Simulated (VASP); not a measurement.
# Hf₈C: nudged elastic band

Hf₈C, defect, 9 atoms in the cell. PBE, nudged elastic band; PAW potentials Hf_pv, C (PBE set).

Path: an interstitial C atom hops to the next site of its kind; Moving images: 1; Length of the hop (Å): 2.529.

## Input

INCAR.step1:
```
SYSTEM = Hf8C
PREC = Normal ; ENCUT = 400
EDIFF = 1E-6 ; ISMEAR = 1
SIGMA = 0.1 ; LREAL = .FALSE.
LASPH = .TRUE. ; NELM = 100
ALGO = Normal ; LWAVE = .FALSE.
LCHARG = .FALSE. ; IBRION = 2
NSW = 100 ; ISIF = 2
EDIFFG = -0.02 ; POTIM = 0.5
KPAR = 8
```

INCAR.step3, as INCAR.step1 but for:
```
- IBRION = 2
- ISIF = 2
- EDIFFG = -0.02
- POTIM = 0.5
+ IBRION = 1
+ POTIM = 0.3
+ EDIFFG = -0.05
+ SPRING = -5
+ IMAGES = 1
```

KPOINTS:
```
k-points
0
Gamma
  6 6 6
```

00/POSCAR:
```
Hf8C
1.0
   -4.7950500000      2.7684234083      5.0578000000
    4.7950500000     -2.7684234083      5.0578000000
    1.5983500000      2.7684234083     -5.0578000000
Hf C
8 1
Direct
    0.5419225528      0.7090644360      0.5033278969
    0.0385946561      0.2057365390      0.4966721031
    0.0384903690      0.7080143133      0.0000000000
    0.5362837359      0.2042689558      1.0000000000
    0.4580774472      0.2909355640      0.4966721031
    0.9614053440      0.7942634610      0.5033278969
    0.9615096311      0.2919856867      0.0000000000
    0.4637162642      0.7957310441      0.0000000000
    1.0000000000      0.0000000000      0.0000000000
```

01/POSCAR:
```
Hf8C
1.0
   -4.7950500000      2.7684234083      5.0578000000
    4.7950500000     -2.7684234083      5.0578000000
    1.5983500000      2.7684234083     -5.0578000000
Hf C
8 1
Direct
    0.5216193016      0.7058145275      0.4509014518
    0.0706691837      0.2547988755      0.5489354314
    0.0703571663      0.7048164563     -0.0000043267
    0.5534261086      0.2207748660      0.9994107266
    0.4768310335      0.3116389617      0.5054387480
    0.9713960091      0.8062019544      0.4945654196
    0.9706112961      0.3009675850      0.0000018111
    0.4755656217      0.8061367632     -0.0000008411
    0.8895242796     -0.1111499897      0.0007515793
```

02/POSCAR:
```
Hf8C
1.0
   -4.7950500000      2.7684234083      5.0578000000
    4.7950500000     -2.7684234083      5.0578000000
    1.5983500000      2.7684234083     -5.0578000000
Hf C
8 1
Direct
    0.5720405144      0.7391832838      0.5033277943
    0.0687127202      0.2358554894      0.4966722057
    0.0697639899      0.7392882744      0.0000000000
    0.5735093973      0.2414952761      1.0000000000
    0.4868428355      0.3197000661      0.5033277943
    0.9835150412      0.8163722718      0.4966722057
    0.9820461584      0.3140602794      0.0000000000
    0.4857915657      0.8162672811      0.0000000000
    0.7777777778     -0.2222222222      0.0000000000
```

POSCAR.step1:
```
Hf8C
1.0
   -4.7950500000      2.7684234083      5.0578000000
    4.7950500000     -2.7684234083      5.0578000000
    1.5983500000      2.7684234083     -5.0578000000
Hf C
8 1
Direct
    0.5416666666      0.7083333334      0.5000000000
    0.0416666667      0.2083333333      0.5000000000
    0.0416666667      0.7083333334      0.0000000000
    0.5416666667      0.2083333333      0.0000000000
    0.4583333334      0.2916666666      0.5000000000
    0.9583333334      0.7916666667      0.5000000000
    0.9583333334      0.2916666666      0.0000000000
    0.4583333334      0.7916666666      0.0000000000
    0.0000000000      0.0000000000      0.0000000000
```

POSCAR.step2:
```
Hf8C
1.0
   -4.7950500000      2.7684234083      5.0578000000
    4.7950500000     -2.7684234083      5.0578000000
    1.5983500000      2.7684234083     -5.0578000000
Hf C
8 1
Direct
    0.5416666666      0.7083333334      0.5000000000
    0.0416666667      0.2083333333      0.5000000000
    0.0416666667      0.7083333334      0.0000000000
    0.5416666667      0.2083333333      0.0000000000
    0.4583333334      0.2916666666      0.5000000000
    0.9583333334      0.7916666667      0.5000000000
    0.9583333334      0.2916666666      0.0000000000
    0.4583333334      0.7916666666      0.0000000000
   -0.2500000000     -0.2500000000      0.0000000000
```

Commands (each step's output is kept before the next begins):
```
cat potpaw_PBE.64/Hf_pv/POTCAR potpaw_PBE.64/C/POTCAR > POTCAR
cp INCAR.step1 INCAR
cp POSCAR.step1 POSCAR
mpirun -np 8 vasp_std > vasp.out
cp POSCAR.step2 POSCAR
mpirun -np 8 vasp_std > vasp.out
# 00 and 02 hold the relaxed ends; the images between are interpolated (pair-distance (IDPP))
cp INCAR.step3 INCAR
mpirun -np 8 vasp_std > vasp.out
```

## Result

- Barrier (eV): 3.989
- Barrier of the reverse step (eV): 3.989
- Energy of the second end over the first (eV): 0.000
- Top of the path (share of its length): 0.50
- Length of the path (Å): 2.49
- Steps of the band: 7
- Ionic steps, all stages: 23
- Electronic steps, all stages: 163

Energy along the relaxed band:

| Image | Distance along the path (Å) | Energy above the first end (eV) | Slope along the path (eV/Å) | Largest force across the path (eV/Å) |
|---|---|---|---|---|
| 0 | 0.000 | 0.000 | relaxed end |  |
| 1 | 1.246 | 3.989 | 0.009 | 0.046 |
| 2 | 2.491 | -0.000 | relaxed end |  |

The two ends have the same energy within 0.01 eV.

Limits: the cell holds 9 atoms, so the vacancy or interstitial meets its own images and the barrier isn't that of a lone defect; the path is symmetric, so a single image sits on its top whatever the springs; on other paths one image isn't enough.

VASP 6.6.1 took 382 s on 8 cores (Intel Xeon 6975P-C (Granite Rapids)), a shared host.
